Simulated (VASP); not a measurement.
All values below come from SCAN meta-GGA, VASP's PBE PAW potentials (set 64) (plane waves; VASP).

VASP ran on this input.

**KPOINTS_OPT**
```
k-points along high-symmetry lines
10
Line-mode
Reciprocal
  0.000000   0.000000   0.000000 ! GAMMA
  0.500000   0.000000   0.500000 ! X

  0.500000   0.000000   0.500000 ! X
  0.625000   0.250000   0.625000 ! U

  0.375000   0.375000   0.750000 ! K
  0.000000   0.000000   0.000000 ! GAMMA

  0.000000   0.000000   0.000000 ! GAMMA
  0.500000   0.500000   0.500000 ! L

  0.500000   0.500000   0.500000 ! L
  0.500000   0.250000   0.750000 ! W

  0.500000   0.250000   0.750000 ! W
  0.500000   0.000000   0.500000 ! X
```

File KPOINTS:
```
Automatic mesh
0
Gamma
17 17 17
0 0 0
```

INCAR:
```
SYSTEM = TiN
PREC = Accurate; ENCUT = 520; LREAL = F
LASPH = T
EDIFF = 1E-7; NELM = 100; ALGO = Normal
LMAXMIX = 4; LMIXTAU = T
ISMEAR = -5
METAGGA = SCAN
ISIF = 2
LWAVE = F; LCHARG = F; LORBIT = 11
NEDOS = 601
```

### POSCAR
```
TiN
1
    0.0000000000     2.1175000000     2.1175000000
    2.1175000000     0.0000000000     2.1175000000
    2.1175000000     2.1175000000     0.0000000000
Ti N
1 1
Direct
  0.0000000000   0.0000000000   0.0000000000
  0.5000000000   0.5000000000   0.5000000000
```

POTCAR, in this order: Ti_sv N (PBE.64 set). Program: vasp_std.

Output

**OSZICAR**
```
       N       E                     dE             d eps       ncg     rms          rms(c)
DAV:   1     0.136536462931E+03    0.13654E+03   -0.90605E+03  3968   0.170E+03
DAV:   2    -0.255993680992E+02   -0.16214E+03   -0.15636E+03  4156   0.436E+02
DAV:   3    -0.387136828350E+02   -0.13114E+02   -0.12854E+02  4860   0.121E+02
DAV:   4    -0.393732277602E+02   -0.65954E+00   -0.65599E+00  5556   0.260E+01
DAV:   5    -0.393945360672E+02   -0.21308E-01   -0.21306E-01  5140   0.407E+00    0.196E+01
DAV:   6    -0.283409775633E+02    0.11054E+02   -0.32054E+01  5336   0.894E+01    0.511E+00
DAV:   7    -0.293586739107E+02   -0.10177E+01   -0.38227E+00  4604   0.268E+01    0.470E+00
DAV:   8    -0.292084956560E+02    0.15018E+00   -0.14343E+00  4400   0.171E+01    0.262E+00
DAV:   9    -0.292465162410E+02   -0.38021E-01   -0.83067E-01  4268   0.119E+01    0.624E-01
DAV:  10    -0.293073100617E+02   -0.60794E-01   -0.16190E-01  4236   0.418E+00    0.413E-01
DAV:  11    -0.293099600842E+02   -0.26500E-02   -0.22442E-02  4196   0.201E+00    0.223E-01
DAV:  12    -0.293136162193E+02   -0.36561E-02   -0.11147E-03  4920   0.434E-01    0.115E-01
DAV:  13    -0.293133992881E+02    0.21693E-03   -0.25738E-04  4104   0.249E-01    0.765E-02
DAV:  14    -0.293142066998E+02   -0.80741E-03   -0.26741E-04  3976   0.262E-01    0.734E-03
DAV:  15    -0.293142553861E+02   -0.48686E-04   -0.22270E-04  3984   0.238E-01    0.720E-03
DAV:  16    -0.293142210181E+02    0.34368E-04   -0.14013E-05  5292   0.421E-02    0.499E-03
DAV:  17    -0.293142047540E+02    0.16264E-04   -0.23756E-06  4060   0.193E-02    0.224E-03
DAV:  18    -0.293142487064E+02   -0.43952E-04   -0.26492E-06  4248   0.196E-02    0.167E-03
DAV:  19    -0.293142470261E+02    0.16803E-05   -0.38969E-07  4176   0.983E-03    0.717E-04
DAV:  20    -0.293142454780E+02    0.15481E-05   -0.32722E-08  2016   0.307E-03    0.399E-04
DAV:  21    -0.293142474320E+02   -0.19540E-05   -0.11692E-08  2036   0.132E-03    0.162E-04
DAV:  22    -0.293142465768E+02    0.85522E-06   -0.36995E-09  2012   0.897E-04    0.120E-04
DAV:  23    -0.293142470769E+02   -0.50010E-06   -0.13950E-09  2012   0.525E-04    0.230E-05
DAV:  24    -0.293142471737E+02   -0.96801E-07   -0.53439E-10  2000   0.242E-04
   1 F= -.29314247E+02 E0= -.29314247E+02  d E =0.000000E+00
       N       E                     dE             ncg
```

**OUTCAR**
```
------------------------ aborting loop because EDIFF is reached ----------------------------------------
  FORCE on cell =-STRESS in cart. coord.  units (eV):
  Direction    XX          YY          ZZ          XY          YZ          ZX
  --------------------------------------------------------------------------------------
  Total        0.0200909      0.0200909      0.0200909      0.0000000      0.0000000      0.0000000
  in kB        1.6951525      1.6951525      1.6951525      0.0000000      0.0000000      0.0000000
  external PRESSURE =       1.6951525 kB  Pullay stress =       0.0000000 kB
  volume of cell :       18.99
      direct lattice vectors                 reciprocal lattice vectors
     0.000000000  2.117500000  2.117500000    -0.236127509  0.236127509  0.236127509
     2.117500000  0.000000000  2.117500000     0.236127509 -0.236127509  0.236127509
     2.117500000  2.117500000  0.000000000     0.236127509  0.236127509 -0.236127509
 POSITION                                       TOTAL-FORCE (eV/Angst)
 -----------------------------------------------------------------------------------
      0.00000      0.00000      0.00000        -0.000000      0.000000      0.000000
      2.11750      2.11750      2.11750         0.000000     -0.000000     -0.000000
 -----------------------------------------------------------------------------------
    total drift:                                0.000000     -0.000000     -0.000000
  FREE ENERGIE OF THE ION-ELECTRON SYSTEM (eV)
  ---------------------------------------------------
  free  energy   TOTEN  =       -29.3142471737 eV

  energy  without entropy=      -29.3142471737  energy(sigma->0) =      -29.31424717

 total charge

# of ion       s       p       d       tot
------------------------------------------
    1        2.180   6.232   1.935  10.347
    2        1.260   2.550   0.000   3.809
--------------------------------------------------
tot          3.440   8.782   1.935  14.156
```
(Selected blocks of OUTCAR.)

For a metal the tetrahedron method with Blöchl corrections gives inexact stress and forces.

The structure comes from a measured TiN entry (Fm-3m) of the Crystallography Open Database, whose conditions weren't checked. The cell was not relaxed at this level. The electron count is odd and the run is not spin-polarised, which forces a metal.
